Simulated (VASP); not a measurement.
All values below come from vdW-DF-cx, VASP's PBE PAW potentials (set 64) (plane waves; VASP).

A VASP calculation is set up with these files.

### KPOINTS
```
kpoints
0
G
6 6 6
```

### POSCAR
```
TlBr
1
    3.9305820969     0.0000000000    -0.0000000000
    0.0000000000     3.9305820969    -0.0000000000
    0.0000000000    -0.0000000000     3.9305820969
Tl Br
1 1
Direct
  0.0000000000   0.0000000000   0.0000000000
  0.5000000000   0.5000000000   0.5000000000
```

**INCAR**
```
! general
SYSTEM   = TlBr
PREC     = Accurate
ENCUT    = 520
LREAL    = F
LASPH    = T

! electronic loop
EDIFF    = 1E-6
NELM     = 100
ALGO     = Normal
LMAXMIX  = 4

! smearing
ISMEAR   = 0
SIGMA    = 0.05

! functional
GGA      = CX
LUSE_VDW = T
AGGAC    = 0.0

! ions
IBRION   = 2
NSW      = 60
ISIF     = 3
EDIFFG   = -0.01

! output
LWAVE    = F
LCHARG   = F
```

POTCAR, in this order: Tl_d Br (PBE.64 set). Program: vasp_std.

The resulting files:

OSZICAR:
```
       N       E                     dE             d eps       ncg     rms          rms(c)
DAV:   1     0.100573711383E+03    0.10057E+03   -0.98937E+03   584   0.125E+03
DAV:   2     0.258172135933E+01   -0.97992E+02   -0.93972E+02   686   0.244E+02
DAV:   3    -0.104109229190E+01   -0.36228E+01   -0.36143E+01   644   0.430E+01
DAV:   4    -0.105902711356E+01   -0.17935E-01   -0.17933E-01   656   0.371E+00
DAV:   5    -0.105918868178E+01   -0.16157E-03   -0.16157E-03   638   0.349E-01    0.291E+00
DAV:   6    -0.854633532119E+00    0.20456E+00   -0.37399E-01   646   0.358E+00    0.172E+00
DAV:   7    -0.836271332439E+00    0.18362E-01   -0.11544E-01   578   0.176E+00    0.890E-01
DAV:   8    -0.837454151728E+00   -0.11828E-02   -0.14437E-02   614   0.927E-01    0.133E-01
DAV:   9    -0.837340685301E+00    0.11347E-03   -0.86480E-04   640   0.192E-01    0.617E-02
DAV:  10    -0.837475331302E+00   -0.13465E-03   -0.27802E-04   572   0.103E-01    0.145E-02
DAV:  11    -0.837476284536E+00   -0.95323E-06   -0.25301E-05   602   0.403E-02    0.521E-03
DAV:  12    -0.837476864075E+00   -0.57954E-06   -0.24486E-06   602   0.104E-02
   1 F= -.83747686E+00 E0= -.83747686E+00  d E =-.837477E+00
```

File OUTCAR:
```
------------------------ aborting loop because EDIFF is reached ----------------------------------------
  FORCE on cell =-STRESS in cart. coord.  units (eV):
  Direction    XX          YY          ZZ          XY          YZ          ZX
  --------------------------------------------------------------------------------------
  Total       -0.0155505     -0.0155505     -0.0155505      0.0000000     -0.0000000     -0.0000000
  in kB       -0.4102839     -0.4102839     -0.4102839      0.0000000     -0.0000000     -0.0000000
  external PRESSURE =      -0.4102839 kB  Pullay stress =       0.0000000 kB
  volume of cell :       60.73
      direct lattice vectors                 reciprocal lattice vectors
     3.930582097  0.000000000  0.000000000     0.254415243  0.000000000  0.000000000
     0.000000000  3.930582097  0.000000000     0.000000000  0.254415243  0.000000000
     0.000000000  0.000000000  3.930582097     0.000000000  0.000000000  0.254415243
  FREE ENERGIE OF THE ION-ELECTRON SYSTEM (eV)
  ---------------------------------------------------
  free  energy   TOTEN  =        -0.8374768641 eV

  energy  without entropy=       -0.8374768641  energy(sigma->0) =       -0.83747686

 reached required accuracy - stopping structural energy minimisation
```
(Selected blocks of OUTCAR.)

The compound is TlBr in the CsCl type structure. It was relaxed first. The start is the result of an earlier pass.
